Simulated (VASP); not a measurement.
The cell holds one Sn (diamond) (100) slab, with vacuum along c, ions free to move until forces fall under 0.03 eV/Å, no reconstruction beyond this cell, dipole correction on.

Consider the following.

```
CELL_PARAMETERS angstrom
      4.62261     0.00000     0.00000
      0.00000     4.62261     0.00000
      0.00000     0.00000    28.18650
ATOMIC_POSITIONS crystal
  Sn 0.25000 0.50000 0.29588
  Sn 0.25000 0.00000 0.35545
  Sn 0.75000 0.00000 0.41334
  Sn 0.75000 0.50000 0.47129
  Sn 0.25000 0.50000 0.52871
  Sn 0.25000 0.00000 0.58666
  Sn 0.75000 0.00000 0.64455
  Sn 0.75000 0.50000 0.70412
```

Computed with PBEsol GGA, VASP's PBE PAW potentials (set 64) (plane waves; VASP). Numerical set-up: 400 eV cut-off, 6×6×1 Γ-centred mesh, first-order Methfessel-Paxton smearing of 0.10 eV, potentials Sn_d.

Slab and bulk use different k-meshes, so the surface energy is good to a few per cent at best. Unless said otherwise, spin-orbit coupling is left out, though it shifts the bands of the heavy elements here.

**Question.** Predict its surface energy, work function, band gap (on the k-mesh).

**Answer.** 
```yaml
surface_energy: 1.03 J/m^2
work_function: 4.66 eV
band gap (on the k-mesh): none (metal, semimetal or under 0.01 eV)
```

The cell is a thin slab with vacuum, built from Sn (diamond, grey tin, stable below 13 °C): (100) face.
